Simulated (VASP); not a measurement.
**Which magnetic order does CuSiO3 take?**

Is CuSiO3 a ferromagnet or an antiferromagnet at this level? The start is a computed cell from the Materials Project.

Method: PBEsol, DFT+U (Cu d 6 eV), spin-polarised, from parallel moments; plane waves and PAW (Si, Cu, O), in the first sound run; inputs show where later runs differ, in VASP 6.6.1.

## Step 1: The structure

Symmetry: Pmma, No. 51, orthorhombic system. The conventional cell has a = 8.958 Å, b = 2.860 Å, c = 4.918 Å, α = 90.00°, β = 90.00°, γ = 90.00°. Nearest to Si lie 4 O at 1.64 to 1.67 Å. Cu has 4 O at 1.93 Å nearest. Nearest to O lie 1 Si at 1.64 Å and 2 Cu at 1.93 Å. O has 2 Si at 1.67 Å nearest. Farther neighbours and most contacts between anions are not listed.

As a file:

```cif
data_structure
_symmetry_space_group_name_H-M 'Pmma'
_symmetry_Int_Tables_number 51
_cell_length_a 8.9581
_cell_length_b 2.8603
_cell_length_c 4.9182
_cell_angle_alpha 90.000
_cell_angle_beta 90.000
_cell_angle_gamma 90.000
_cell_volume 126.02
loop_
_atom_site_label
_atom_site_type_symbol
_atom_site_symmetry_multiplicity
_atom_site_Wyckoff_symbol
_atom_site_fract_x
_atom_site_fract_y
_atom_site_fract_z
_atom_site_occupancy
Si1 Si 2 f 0.75000 0.50000 0.87786 1
Cu1 Cu 2 c 0.50000 0.00000 0.50000 1
O1 O 4 j 0.59725 0.50000 0.69566 1
O2 O 2 e 0.25000 0.00000 0.94523 1
```

## Step 2: Magnetic order, 10 atoms, start order ferro

Each run starts from other signs of the moments at the same geometry and cutoff; gentle mixing helps it keep them. Any wave vector in a name is a fraction of the reciprocal vectors of the first cell as typed.

INCAR reads:

```
SYSTEM = CuSiO3
PREC = Normal
ENCUT = 480
EDIFF = 1E-06
NELM = 150
ISMEAR = -1
SIGMA = 0.02
LREAL = .FALSE.
ALGO = Normal
GGA = PS
NBANDS = 43
ISPIN = 2
MAGMOM = 0 0 1 1 0 0 0 0 0 0
LDAU = .TRUE.
LDAUTYPE = 2
LDAUL = -1 2 -1
LDAUU = 0 6 0
LDAUJ = 0 0 0
LDAUPRINT = 1
LASPH = .TRUE.
LMAXMIX = 4
LORBIT = 11
LWAVE = .FALSE.
LCHARG = .TRUE.
KPAR = 4
AMIX = 0.2
BMIX = 1E-04
AMIX_MAG = 0.8
BMIX_MAG = 1E-04
```

POSCAR reads:

```
CuSiO3
1.0
    8.9581390000      0.0000000000      0.0000000000
    0.0000000000      2.8602530000      0.0000000000
    0.0000000000      0.0000000000      4.9182360000
Si Cu O
2 2 6
Direct
    0.7500000000      0.5000000000      0.8778590000
    0.2500000000      0.5000000000      0.1221410000
    0.5000000000      0.0000000000      0.5000000000
    0.0000000000      0.0000000000      0.5000000000
    0.5972540000      0.5000000000      0.6956570000
    0.4027460000      0.5000000000      0.3043430000
    0.9027460000      0.5000000000      0.6956570000
    0.0972540000      0.5000000000      0.3043430000
    0.2500000000      0.0000000000      0.9452320000
    0.7500000000      0.0000000000      0.0547680000
```

KPOINTS reads:

```
Automatic mesh
0
Gamma
4 10 6
0 0 0
```

PAW data sets: Si, Cu and O (PBE family, release 64).

Command:

```console
$ mpirun -np 4 vasp_std
```

The program printed:

```text
[banner, memory and clock lines left out]
running    4 mpi-ranks, on    1 nodes
 distrk:  each k-point on    1 cores,    4 groups
 distr:  one band on    1 cores,    1 groups

 POSCAR found type information on POSCAR SiCuO
 POSCAR found :  3 types and      10 ions
|                                                                             |
|               ----> ADVICE to this user running VASP <----                  |
|                                                                             |
|     You enforced a specific xc type in the INCAR file but a different       |
|     [... a line on the potential file left out ...]
|     I HOPE YOU KNOW WHAT YOU ARE DOING!                                     |
|                                                                             |

 LDA part: xc-table for (Slater+PW92), standard interpolation
 POSCAR, INCAR and KPOINTS ok, starting setup
 FFT: planning ... GRIDC
 FFT: planning ... GRID_SOFT
 FFT: planning ... GRID
 WAVECAR not read
 entering main loop
       N       E                     dE             d eps       ncg     rms          rms(c)
DAV:   1     0.779172475029E+03    0.77917E+03   -0.29127E+04 12400   0.173E+03
DAV:   2     0.591458027111E+02   -0.72003E+03   -0.65774E+03 13661   0.453E+02
DAV:   3    -0.672847055166E+02   -0.12643E+03   -0.12185E+03 14066   0.210E+02
DAV:   4    -0.754752542420E+02   -0.81905E+01   -0.80773E+01 17752   0.560E+01
DAV:   5    -0.757408488662E+02   -0.26559E+00   -0.26490E+00 16848   0.928E+00    0.242E+01
DAV:   6    -0.683851211681E+02    0.73557E+01   -0.17912E+01 19069   0.655E+01    0.137E+01
DAV:   7    -0.670569761662E+02    0.13281E+01   -0.11462E+01 20760   0.620E+01    0.724E+00
DAV:   8    -0.671310787239E+02   -0.74103E-01   -0.24885E+00 19000   0.381E+01    0.453E+00
DAV:   9    -0.671930735455E+02   -0.61995E-01   -0.22066E-01 19824   0.123E+01    0.183E+00
DAV:  10    -0.671960231184E+02   -0.29496E-02   -0.13511E-01 18949   0.131E+01    0.695E-01
DAV:  11    -0.672001577621E+02   -0.41346E-02   -0.53427E-02 19143   0.305E+00    0.350E-01
DAV:  12    -0.672011746514E+02   -0.10169E-02   -0.59316E-03 20560   0.114E+00    0.219E-01
DAV:  13    -0.672014335574E+02   -0.25891E-03   -0.31692E-03 20088   0.605E-01    0.951E-02
DAV:  14    -0.672015258954E+02   -0.92338E-04   -0.39051E-04 19528   0.225E-01    0.358E-02
DAV:  15    -0.672015399604E+02   -0.14065E-04   -0.63336E-05 19200   0.741E-02    0.199E-02
DAV:  16    -0.672015369660E+02    0.29945E-05   -0.32987E-05 19421   0.117E-01    0.129E-02
DAV:  17    -0.672015391852E+02   -0.22192E-05   -0.13753E-05 18464   0.334E-02    0.392E-03
DAV:  18    -0.672015399324E+02   -0.74721E-06   -0.14100E-06  9244   0.167E-02
   1 F= -.67201540E+02 E0= -.67201540E+02  d E =-.198230E-10  mag=     2.0000
```

It took 2.5 min on 4 MPI ranks of AMD EPYC 7R43, shared host; peak memory 1.9 GiB.

Lines that name or quote the potential files are left out of all logs, and their timing lines are given in words.

Parts of OUTCAR (step 2):

```text
ion  position               nearest neighbor table
   1  0.750  0.500  0.878-   5 1.64   7 1.64  10 1.67  10 1.67
   2  0.250  0.500  0.122-   6 1.64   8 1.64   9 1.67   9 1.67
   3  0.500  0.000  0.500-   5 1.93   6 1.93   5 1.93   6 1.93
   4  0.000  0.000  0.500-   7 1.93   8 1.93   7 1.93   8 1.93
   5  0.597  0.500  0.696-   1 1.64   3 1.93   3 1.93
   6  0.403  0.500  0.304-   2 1.64   3 1.93   3 1.93
   7  0.903  0.500  0.696-   1 1.64   4 1.93   4 1.93
   8  0.097  0.500  0.304-   2 1.64   4 1.93   4 1.93
   9  0.250  0.000  0.945-   2 1.67   2 1.67
  10  0.750  0.000  0.055-   1 1.67   1 1.67

  LATTYP: Found a simple orthorhombic cell.
 ALAT       =     2.8602530000
 B/A-ratio  =     1.7195108265
 C/A-ratio  =     3.1319393774

 Subroutine GETGRP returns: Found  8 space group operations
 (whereof  4 operations were pure point group operations)

The static configuration has the point symmetry C_2h.
 The point group associated with its full space group is D_2h.

 Found     72 irreducible k-points:

   k-points           NKPTS =     72   k-points in BZ     NKDIM =     72   number of bands    NBANDS=     43

   dimension x,y,z NGX =    48 NGY =   16 NGZ =   28
   dimension x,y,z NGXF=    96 NGYF=   32 NGZF=   56

   ENCUT  =  480.0 eV  35.28 Ry    5.94 a.u.  16.00  5.11  8.79*2*pi/ulx,y,z

   NELECT =      66.0000    total number of electrons

 k-points in reciprocal lattice and weights: Automatic mesh
   0.00000000  0.00000000  0.00000000       0.004
   0.25000000  0.00000000  0.00000000       0.008
   0.50000000  0.00000000  0.00000000       0.004
   0.00000000  0.10000000  0.00000000       0.008
   0.25000000  0.10000000  0.00000000       0.017
   0.50000000  0.10000000  0.00000000       0.008
   0.00000000  0.20000000  0.00000000       0.008
   0.25000000  0.20000000  0.00000000       0.017
   0.50000000  0.20000000  0.00000000       0.008
[...]
0.25000000  0.50000000  0.50000000       0.008
   0.50000000  0.50000000  0.50000000       0.004

atom =   3  type =  2  l = 2

 onsite density matrix

spin component  1

  1.0065  0.0298  0.0000  0.0000  0.0000
  0.0298  1.0107  0.0000  0.0000  0.0000
  0.0000  0.0000  0.9792  0.0017  0.0009
  0.0000  0.0000  0.0017  0.9733  0.0044
  0.0000  0.0000  0.0009  0.0044  0.9780

spin component  2

  0.6565 -0.3365  0.0000  0.0000  0.0000
 -0.3365  0.6244  0.0000  0.0000  0.0000
  0.0000  0.0000  0.9779  0.0024  0.0008
  0.0000  0.0000  0.0024  0.9700  0.0059
  0.0000  0.0000  0.0008  0.0059  0.9763

 occupancies and eigenvectors

  o =  0.3036  v =  0.0000  0.0000  0.0000  0.0000  0.0000 -0.6900 -0.7238  0.0000  0.0000  0.0000      0.0000  0.0000  0.0000  0.0000  0.0000  0.0000  0.0000  0.0000  0.0000  0.0000
  o =  0.9662  v =  0.0000  0.0000  0.0000  0.0000  0.0000  0.0000  0.0000  0.1412 -0.8583  0.4933      0.0000  0.0000  0.0000  0.0000  0.0000  0.0000  0.0000  0.0000  0.0000  0.0000
  o =  0.9705  v =  0.0000  0.0000  0.1234 -0.8623  0.4912  0.0000  0.0000  0.0000  0.0000  0.0000      0.0000  0.0000  0.0000  0.0000  0.0000  0.0000  0.0000  0.0000  0.0000  0.0000
  o =  0.9769  v =  0.0000  0.0000  0.0000  0.0000  0.0000  0.0000  0.0000 -0.8268  0.1718  0.5356      0.0000  0.0000  0.0000  0.0000  0.0000  0.0000  0.0000  0.0000  0.0000  0.0000
  o =  0.9774  v =  0.0000  0.0000  0.0000  0.0000  0.0000 -0.7238  0.6900  0.0000  0.0000  0.0000      0.0000  0.0000  0.0000  0.0000  0.0000  0.0000  0.0000  0.0000  0.0000  0.0000
  o =  0.9782  v =  0.0000  0.0000 -0.8188  0.1911  0.5413  0.0000  0.0000  0.0000  0.0000  0.0000      0.0000  0.0000  0.0000  0.0000  0.0000  0.0000  0.0000  0.0000  0.0000  0.0000
  o =  0.9787  v = -0.7313  0.6821  0.0000  0.0000  0.0000  0.0000  0.0000  0.0000  0.0000  0.0000      0.0000  0.0000  0.0000  0.0000  0.0000  0.0000  0.0000  0.0000  0.0000  0.0000
  o =  0.9810  v =  0.0000  0.0000  0.0000  0.0000  0.0000  0.0000  0.0000 -0.5445 -0.4835 -0.6854      0.0000  0.0000  0.0000  0.0000  0.0000  0.0000  0.0000  0.0000  0.0000  0.0000
  o =  0.9817  v =  0.0000  0.0000 -0.5606 -0.4690 -0.6825  0.0000  0.0000  0.0000  0.0000  0.0000      0.0000  0.0000  0.0000  0.0000  0.0000  0.0000  0.0000  0.0000  0.0000  0.0000
  o =  1.0384  v =  0.6821  0.7313  0.0000  0.0000  0.0000  0.0000  0.0000  0.0000  0.0000  0.0000      0.0000  0.0000  0.0000  0.0000  0.0000  0.0000  0.0000  0.0000  0.0000  0.0000

atom =   4  type =  2  l = 2

 onsite density matrix

spin component  1

  1.0065 -0.0298  0.0000  0.0000  0.0000
 -0.0298  1.0107  0.0000  0.0000  0.0000
  0.0000  0.0000  0.9792 -0.0017  0.0009
  0.0000  0.0000 -0.0017  0.9733 -0.0044
  0.0000  0.0000  0.0009 -0.0044  0.9780

spin component  2

  0.6565  0.3365  0.0000  0.0000  0.0000
  0.3365  0.6244  0.0000  0.0000  0.0000
  0.0000  0.0000  0.9779 -0.0024  0.0008
  0.0000  0.0000 -0.0024  0.9700 -0.0059
  0.0000  0.0000  0.0008 -0.0059  0.9763

 occupancies and eigenvectors

  o =  0.3036  v =  0.0000  0.0000  0.0000  0.0000  0.0000  0.6900 -0.7238  0.0000  0.0000  0.0000      0.0000  0.0000  0.0000  0.0000  0.0000  0.0000  0.0000  0.0000  0.0000  0.0000
  o =  0.9662  v =  0.0000  0.0000  0.0000  0.0000  0.0000  0.0000  0.0000  0.1412  0.8583  0.4933      0.0000  0.0000  0.0000  0.0000  0.0000  0.0000  0.0000  0.0000  0.0000  0.0000
  o =  0.9705  v =  0.0000  0.0000  0.1234  0.8623  0.4912  0.0000  0.0000  0.0000  0.0000  0.0000      0.0000  0.0000  0.0000  0.0000  0.0000  0.0000  0.0000  0.0000  0.0000  0.0000
  o =  0.9769  v =  0.0000  0.0000  0.0000  0.0000  0.0000  0.0000  0.0000  0.8268  0.1718 -0.5356      0.0000  0.0000  0.0000  0.0000  0.0000  0.0000  0.0000  0.0000  0.0000  0.0000
  o =  0.9774  v =  0.0000  0.0000  0.0000  0.0000  0.0000 -0.7238 -0.6900  0.0000  0.0000  0.0000      0.0000  0.0000  0.0000  0.0000  0.0000  0.0000  0.0000  0.0000  0.0000  0.0000
  o =  0.9782  v =  0.0000  0.0000  0.8188  0.1911 -0.5413  0.0000  0.0000  0.0000  0.0000  0.0000      0.0000  0.0000  0.0000  0.0000  0.0000  0.0000  0.0000  0.0000  0.0000  0.0000
  o =  0.9787  v = -0.7313 -0.6821  0.0000  0.0000  0.0000  0.0000  0.0000  0.0000  0.0000  0.0000      0.0000  0.0000  0.0000  0.0000  0.0000  0.0000  0.0000  0.0000  0.0000  0.0000
  o =  0.9810  v =  0.0000  0.0000  0.0000  0.0000  0.0000  0.0000  0.0000 -0.5445  0.4835 -0.6854      0.0000  0.0000  0.0000  0.0000  0.0000  0.0000  0.0000  0.0000  0.0000  0.0000
  o =  0.9817  v =  0.0000  0.0000 -0.5606  0.4690 -0.6825  0.0000  0.0000  0.0000  0.0000  0.0000      0.0000  0.0000  0.0000  0.0000  0.0000  0.0000  0.0000  0.0000  0.0000  0.0000
  o =  1.0384  v = -0.6821  0.7313  0.0000  0.0000  0.0000  0.0000  0.0000  0.0000  0.0000  0.0000      0.0000  0.0000  0.0000  0.0000  0.0000  0.0000  0.0000  0.0000  0.0000  0.0000

 average (electrostatic) potential at core
       1 -86.1469       2 -86.1469       3 -67.6663       4 -67.6663       5 -71.8324
       6 -71.8324       7 -71.8324       8 -71.8324       9 -72.4638      10 -72.4638

 E-fermi :   2.6227

 spin component 1
 k-point     1 :       0.0000    0.0000    0.0000
  band No.  band energies     occupation
    ...
     30       0.4639      1.00000
     31       0.4643      1.00000
     32       1.4870      1.00000
     33       1.9879      1.00000
     34       2.2227      1.00000
     35       5.6742      0.00000
     36       7.3694      0.00000
     37       8.7750      0.00000
     38       9.0041      0.00000
     39       9.0565      0.00000
    ...

 k-point     2 :       0.2500    0.0000    0.0000
  band No.  band energies     occupation
    ...
     30       0.4416      1.00000
     31       0.7007      1.00000
     32       1.3731      1.00000
     33       2.0246      1.00000
     34       2.1904      1.00000
     35       5.9056      0.00000
     36       7.1172      0.00000
     37       8.4826      0.00000
     38       8.8798      0.00000
     39       9.6746      0.00000
    ...

 k-point     3 :       0.5000    0.0000    0.0000
  band No.  band energies     occupation
    ...
     30       0.3918      1.00000
     31       1.0762      1.00000
     32       1.0762      1.00000
     33       2.1098      1.00000
     34       2.1098      1.00000
     35       6.4842      0.00000
     36       6.4842      0.00000
     37       8.6102      0.00000
     38       8.6102      0.00000
     39      10.2206      0.00000
    ...

 k-point     4 :       0.0000    0.1000    0.0000
  band No.  band energies     occupation
    ...
     30       0.4400      1.00000
     31       0.5507      1.00000
     32       1.4736      1.00000
     33       1.7374      1.00000
     34       2.0371      1.00000
     35       6.1128      0.00000
     36       7.7160      0.00000
     37       8.8848      0.00000
     38       9.2893      0.00000
     39       9.3852      0.00000
    ...

 k-point     5 :       0.2500    0.1000    0.0000
  band No.  band energies     occupation
    ...
     30       0.4170      1.00000
     31       0.7427      1.00000
     32       1.3482      1.00000
     33       1.7943      1.00000
     34       1.9940      1.00000
     35       6.3231      0.00000
     36       7.4600      0.00000
     37       8.7285      0.00000
     38       9.2395      0.00000
     39       9.7562      0.00000
    ...

 k-point     6 :       0.5000    0.1000    0.0000
  band No.  band energies     occupation
    ...
     30       0.3554      1.00000
     31       1.0685      1.00000
     32       1.0685      1.00000
     33       1.8963      1.00000
     34       1.8963      1.00000
     35       6.8570      0.00000
     36       6.8570      0.00000
     37       8.9240      0.00000
     38       8.9240      0.00000
     39      10.2265      0.00000
    ...

  Total       -3.3944439     -5.6607481     -3.2307180      0.0000000      0.0000000     -0.0000000
  in kB      -43.1566376    -71.9702145    -41.0750426      0.0000000      0.0000000     -0.0000000
  external PRESSURE =     -52.0672982 kB  Pullay stress =       0.0000000 kB

  energy-cutoff  :      480.00
  volume of cell :      126.02
      direct lattice vectors                 reciprocal lattice vectors
     8.958139000  0.000000000  0.000000000     0.111630329  0.000000000  0.000000000
     0.000000000  2.860253000  0.000000000     0.000000000  0.349619422  0.000000000
     0.000000000  0.000000000  4.918236000     0.000000000  0.000000000  0.203324932

 POSITION                                       TOTAL-FORCE (eV/Angst)
 -----------------------------------------------------------------------------------
      6.71860      1.43013      4.31752         0.000000      0.000000     -0.125900
      2.23953      1.43013      0.60072        -0.000000     -0.000000      0.125900
      4.47907      0.00000      2.45912        -0.000000     -0.000000      0.000000
      0.00000      0.00000      2.45912        -0.000000     -0.000000      0.000000
      5.35028      1.43013      3.42141        -0.205259     -0.000000     -0.359996
      3.60785      1.43013      1.49683         0.205259     -0.000000      0.359996
      8.08692      1.43013      3.42141         0.205259      0.000000     -0.359996
      0.87121      1.43013      1.49683        -0.205259      0.000000      0.359996
      2.23953      0.00000      4.64887         0.000000     -0.000000      0.023740
      6.71860      0.00000      0.26936        -0.000000     -0.000000     -0.023740
 -----------------------------------------------------------------------------------
    total drift:                                0.000000     -0.000000     -0.000000

  FREE ENERGIE OF THE ION-ELECTRON SYSTEM (eV)
  ---------------------------------------------------
  free  energy   TOTEN  =       -67.2015399324 eV

  energy  without entropy=      -67.2015399324  energy(sigma->0) =      -67.20153993

 total charge
# of ion       s       p       d       tot
------------------------------------------
    1        0.655   0.964   0.000   1.618
    2        0.655   0.964   0.000   1.618
    3        0.362   0.396   9.131   9.889
    4        0.362   0.396   9.131   9.889
    5        1.548   3.561   0.000   5.109
    6        1.548   3.561   0.000   5.109
    7        1.548   3.561   0.000   5.109
    8        1.548   3.561   0.000   5.109
    9        1.553   3.598   0.000   5.151
   10        1.553   3.598   0.000   5.151
--------------------------------------------------
tot         11.330  24.159  18.262  53.751

 magnetization (x)
# of ion       s       p       d       tot
------------------------------------------
    1        0.002   0.007   0.000   0.009
    2        0.002   0.007   0.000   0.009
    3       -0.003  -0.001   0.742   0.738
    4       -0.003  -0.001   0.742   0.738
    5        0.011   0.094   0.000   0.105
    6        0.011   0.094   0.000   0.105
    7        0.011   0.094   0.000   0.105
    8        0.011   0.094   0.000   0.105
    9        0.000   0.014   0.000   0.015
   10        0.000   0.014   0.000   0.015
--------------------------------------------------
tot          0.043   0.414   1.485   1.942

[... 6 further parts left out ...]
```

The magnetic state follows from one typed start and may not be the lowest. The gap is read on the k-mesh alone, so it is an upper bound where the band edges lie off the mesh. The PAW data sets were made with PBE, which is usual practice but a small mismatch for other functionals.

Numbers from this step:

```
electronic cycles                                 : 18
electrons                                         : 66
free energy (TOTEN)                               : -67.2015 eV
Fermi energy                                      : 2.623 eV
moment of the cell, from the last line of the log : 2 μB
metallic                                          : no
gap on the k-mesh                                 : 2.134 eV
least direct gap on the k-mesh                    : 2.565 eV
```

Spin moment in the PAW sphere by atom:

| atom | spin moment in the PAW sphere (μB) |
| --- | --- |
| Si1 | 0.009 |
| Si2 | 0.009 |
| Cu3 | 0.738 |
| Cu4 | 0.738 |
| O5 | 0.105 |
| O6 | 0.105 |
| O7 | 0.105 |
| O8 | 0.105 |
| O9 | 0.015 |
| O10 | 0.015 |

Force by atom:

```
atom  x (eV/Å)  y (eV/Å)  z (eV/Å)   size
 Si1     0.000     0.000    -0.126  0.126
 Si2     0.000     0.000     0.126  0.126
 Cu3     0.000     0.000     0.000  0.000
 Cu4     0.000     0.000     0.000  0.000
  O5    -0.205     0.000    -0.360  0.414
  O6     0.205     0.000     0.360  0.414
  O7     0.205     0.000    -0.360  0.414
  O8    -0.205     0.000     0.360  0.414
  O9     0.000     0.000     0.024  0.024
 O10     0.000     0.000    -0.024  0.024
```

Spin density in the ac plane at fractional y = 0.500, with atoms of Si and O within 0.2 Å of it.

Ten even steps from '0' (0.00 e/Å³) to '9' (0.21 e/Å³), each cell a mean:
```
0000000000000000000000000
0000000000000000000000000
0000000000000001000000100
0000000000000166100001561
0000000000000165000000571
0000000000000011000000110
0000000000000000000000000
0241000001420000000000000
0493000002940000000000000
0132000002310000000000000
0000000000000000000000000
0000000000000000000000000
0000000000000000000000000
```
Columns run along a (9.0 Å), rows up along c (4.9 Å). Atoms in or near the plane, at fractional coordinates: Si at (0.75, 0.88), Si at (0.25, 0.12), O at (0.60, 0.70), O at (0.40, 0.30), O at (0.90, 0.70), O at (0.10, 0.30).

(Continued in part 2 of 4.)

[Lines on the potential files, build, host, timing and source positions are cut from VASP's logs without a mark.]

[Logs are printed without paths, hosts, clocks, repeated set-up lines and the standing remarks that a program may print on its own settings, such as how far it seeks lower states.]

[Hosts, paths, dates, database ids (printed as entryN), source tags and the programs' standing remarks are cut or masked in the printed files.]

[Runs that stopped without an error message from VASP are left out.]

[In band tables of VASP the shares of atoms and orbitals are scaled to a sum of 1 inside the atoms' spheres.]
